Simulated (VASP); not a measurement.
Output of a VASP run:

File OUTCAR:
```
 ion  position               nearest neighbor table
   1  0.959  0.000  0.654-   8 1.84   8 1.84   7 1.93   2 2.90   2 2.90
   2  0.506  0.500  0.600-   7 1.93   7 1.93   8 1.94  10 1.99   1 2.90   1 2.90
   3  0.008  0.000  0.532-   9 1.94  10 1.95  10 1.95   7 1.98
   4  0.508  0.500  0.468-  10 1.94   9 1.95   9 1.95  12 1.98
   5  0.006  0.000  0.400-  12 1.93  12 1.93  11 1.94   9 1.99   6 2.90   6 2.90
   6  0.459  0.500  0.346-  11 1.84  11 1.84  12 1.93   5 2.90   5 2.90
   7  0.261  0.000  0.598-   1 1.93   2 1.93   2 1.93   3 1.98
   8  0.758  0.500  0.664-   1 1.84   1 1.84   2 1.94
   9  0.258  0.000  0.467-   3 1.94   4 1.95   4 1.95   5 1.99
  10  0.758  0.500  0.533-   4 1.94   3 1.95   3 1.95   2 1.99
  11  0.258  0.000  0.336-   6 1.84   6 1.84   5 1.94
  12  0.761  0.500  0.402-   6 1.93   5 1.93   5 1.93   4 1.98
  LATTYP: Found a simple orthorhombic cell.
 ALAT       =     3.1786228198
 B/A-ratio  =     1.4142134079
 C/A-ratio  =     7.6931857754
 Subroutine PRICEL returns:
 Original cell was already a primitive cell.
 Subroutine GETGRP returns: Found  4 space group operations
The static configuration has the point symmetry C_1h.
 The point group associated with its full space group is C_2v.
The dynamic configuration has the point symmetry C_1h.
 Subroutine INISYM returns: Found  4 space group operations
 Subroutine IBZKPT returns following result:
 Found     12 irreducible k-points:

 Following reciprocal coordinates:
            Coordinates               Weight
  0.000000  0.000000  0.000000      1.000000
  0.200000  0.000000  0.000000      2.000000
  0.400000  0.000000  0.000000      2.000000
  0.000000  0.166667  0.000000      2.000000
  0.200000  0.166667  0.000000      4.000000
  0.400000  0.166667  0.000000      4.000000
  0.000000  0.333333  0.000000      2.000000
  0.200000  0.333333  0.000000      4.000000
  0.400000  0.333333  0.000000      4.000000
  0.000000  0.500000  0.000000      1.000000
  0.200000  0.500000  0.000000      2.000000
  0.400000  0.500000  0.000000      2.000000
   k-points           NKPTS =     12   k-points in BZ     NKDIM =     12   number of bands    NBANDS=     64
   number of dos      NEDOS =    301   number of ions     NIONS =     12
   total plane-waves  NPLWV =  49152
   dimension x,y,z NGX =    24 NGY =   16 NGZ =  128
   dimension x,y,z NGXF=    48 NGYF=   32 NGZF=  256
   ions per type =               6   6
   PREC   = normal    normal or accurate (medium, high low for compatibility)
   ISTART =      1    job   : 0-new  1-cont  2-samecut
   ICHARG =      0    charge: 1-file 2-atom 10-const
   ISPIN  =      1    spin polarized calculation?
   LNONCOLLINEAR =      F non collinear calculations
   LSORBIT =      F    spin-orbit coupling
   INIWAV =      1    electr: 0-lowe 1-rand  2-diag
   ENCUT  =  450.0 eV  33.07 Ry    5.75 a.u.   7.78  5.50 42.30*2*pi/ulx,y,z
   NELM   =    100;   NELMIN=  4; NELMDL=  0     # of ELM steps
   EDIFF  = 0.1E-05   stopping-criterion for ELM
   LREAL  =      F    real-space projection
   NLSPLINE    = F    spline interpolate recip. space projectors
   LMAXMIX     =    4 max onsite mixed and CHGCAR
   VOSKOWN=      0    Vosko Wilk Nusair interpolation
   EDIFFG = 0.1E-04   stopping-criterion for IOM
   NSW    =      0    number of steps for IOM
   NBLOCK =      1;   KBLOCK =      1    inner block; outer block
   IBRION =     -1    ionic relax: 0-MD 1-quasi-New 2-CG
   NFREE  =      0    steps in history (QN), initial steepest desc. (CG)
   ISIF   =      2    stress and relaxation
   ISYM   =      2    0-nonsym 1-usesym 2-fastsym
   TEIN   =    0.0    initial temperature
   TEBEG  =    0.0;   TEEND  =   0.0 temperature during run
   SMASS  =  -3.00    Nose mass-parameter (am)
   PSTRESS=    0.0 pullay stress
   NELECT =     108.0000    total number of electrons
   EFERMI =   0.00;   METHOD = LEGACY
   ISMEAR =     0;   SIGMA  =   0.05  broadening in eV -4-tet -1-fermi 0-gaus
   IALGO  =     38    algorithm
   LDIAG  =      T    sub-space diagonalisation (order eigenvalues)
   IMIX   =      4    mixing-type and parameters
     AMIX     =   0.40;   BMIX     =  1.00
     AMIX_MAG =   1.60;   BMIX_MAG =  1.00
...
```

**OSZICAR**
```
       N       E                     dE             d eps       ncg     rms          rms(c)
DAV:   1    -0.752741683916E+02   -0.75274E+02   -0.37602E-06  1600   0.659E-02    0.132E-03
DAV:   2    -0.752741683711E+02    0.20444E-07   -0.15269E-06   960   0.396E-02    0.475E-04
DAV:   3    -0.752741685229E+02   -0.15178E-06   -0.17062E-06  1064   0.710E-03    0.635E-04
DAV:   4    -0.752741685468E+02   -0.23841E-07   -0.28046E-07   912   0.367E-03
   1 F= -.75274169E+02 E0= -.75274169E+02  d E =-.805232E-13
```

**OUTCAR**
```
------------------------ aborting loop because EDIFF is reached ----------------------------------------
  FORCE on cell =-STRESS in cart. coord.  units (eV):
  Direction    XX          YY          ZZ          XY          YZ          ZX
  --------------------------------------------------------------------------------------
  Total       -0.5526148      1.0470243     -1.1497172      0.0000000      0.0000000      0.0000000
  in kB       -2.5339317      4.8009720     -5.2718550      0.0000000      0.0000000      0.0000000
  external PRESSURE =      -1.0016049 kB  Pullay stress =       0.0000000 kB
  volume of cell :      349.41
      direct lattice vectors                 reciprocal lattice vectors
     4.495251010  0.000000000  0.000000000     0.222456988  0.000000000  0.000000000
     0.000000000  3.178622820  0.000000000     0.000000000  0.314601655  0.000000000
     0.000000000  0.000000000 24.453735863     0.000000000  0.000000000  0.040893547
 POSITION                                       TOTAL-FORCE (eV/Angst)
 -----------------------------------------------------------------------------------
      4.30890      0.00000     15.99725        -0.002330      0.000000     -0.006023
      2.27438      1.58931     14.66741        -0.004066      0.000000     -0.009640
      0.03759      0.00000     13.00333         0.009511      0.000000      0.009438
      2.28522      1.58931     11.45041         0.009511      0.000000     -0.009438
      0.02676      0.00000      9.78633        -0.004066      0.000000      0.009640
      2.06127      1.58931      8.45649        -0.002330      0.000000      0.006023
      1.17259      0.00000     14.62809         0.007299      0.000000     -0.017575
      3.40954      1.58931     16.24069         0.014171      0.000000     -0.013418
      1.15895      0.00000     11.42229        -0.024585      0.000000      0.012767
      3.40657      1.58931     13.03144        -0.024585      0.000000     -0.012767
      1.16191      0.00000      8.21305         0.014171      0.000000      0.013418
      3.42022      1.58931      9.82565         0.007299      0.000000      0.017575
 -----------------------------------------------------------------------------------
    total drift:                                0.009833     -0.000000      0.000165
  FREE ENERGIE OF THE ION-ELECTRON SYSTEM (eV)
  ---------------------------------------------------
  free  energy   TOTEN  =       -75.2741685468 eV

  energy  without entropy=      -75.2741685468  energy(sigma->0) =      -75.27416855

 total charge

# of ion       s       p       d       tot
------------------------------------------
    1        0.863   0.879  10.163  11.905
    2        0.792   0.910  10.185  11.886
    3        0.793   0.904  10.176  11.874
    4        0.793   0.904  10.176  11.874
    5        0.792   0.910  10.185  11.886
    6        0.863   0.879  10.163  11.905
    7        1.230   2.486   0.000   3.716
    8        1.246   2.436   0.000   3.682
    9        1.226   2.483   0.000   3.709
   10        1.226   2.483   0.000   3.709
   11        1.246   2.436   0.000   3.682
   12        1.230   2.486   0.000   3.716
--------------------------------------------------
tot         12.297  20.197  61.049  93.543
```
(Selected blocks of OUTCAR.)

### POSCAR
```
GaN(110) slab
1
    4.4952510105     0.0000000000     0.0000000000
    0.0000000000     3.1786228198     0.0000000000
    0.0000000000     0.0000000000    24.4537358625
Ga N
6 6
Direct
  0.9585441533   0.0000000000   0.6541841992
  0.5059518766   0.5000000000   0.5998023625
  0.0083621509   0.0000000000   0.5317521197
  0.5083621509   0.5000000000   0.4682478803
  0.0059518766   0.0000000000   0.4001976375
  0.4585441533   0.5000000000   0.3458158008
  0.2608507860   0.0000000000   0.5981943331
  0.7584752993   0.5000000000   0.6641393987
  0.2578157338   0.0000000000   0.4670981349
  0.7578157338   0.5000000000   0.5329018651
  0.2584752993   0.0000000000   0.3358606013
  0.7608507860   0.5000000000   0.4018056669
```

### Question
Write an INCAR and KPOINTS that could have produced this output.

### Answer
Several could match; the one computed here: the input of the run itself, PBEsol GGA, plane waves, VASP's PBE PAW potentials (set 64).

### INCAR
```
SYSTEM = GaN(110) slab
PREC = Normal
ENCUT = 450
EDIFF = 1E-6
NELM = 100
ALGO = Normal
LREAL = .FALSE.
LASPH = .TRUE.
ISMEAR = 0
SIGMA = 0.05
GGA = PS
LMAXMIX = 4
LWAVE = .FALSE.
LCHARG = .FALSE.
NELMIN = 4
LDIPOL = .TRUE.
IDIPOL = 3
DIPOL = 0.5 0.5 0.5
LVHAR = .TRUE.
LORBIT = 11
```

File KPOINTS:
```
Automatic mesh
0
Gamma
5 6 1
0 0 0
```

POTCAR, in this order: Ga_d N (PBE.64 set). Program: vasp_std. Read from the step before: WAVECAR.

At this cut-off the stress carries a Pulay error, which pulls relaxed volumes low.

The cell is a thin slab with vacuum, built from GaN (zinc blende, a metastable form; wurtzite is the usual one): (110) face.
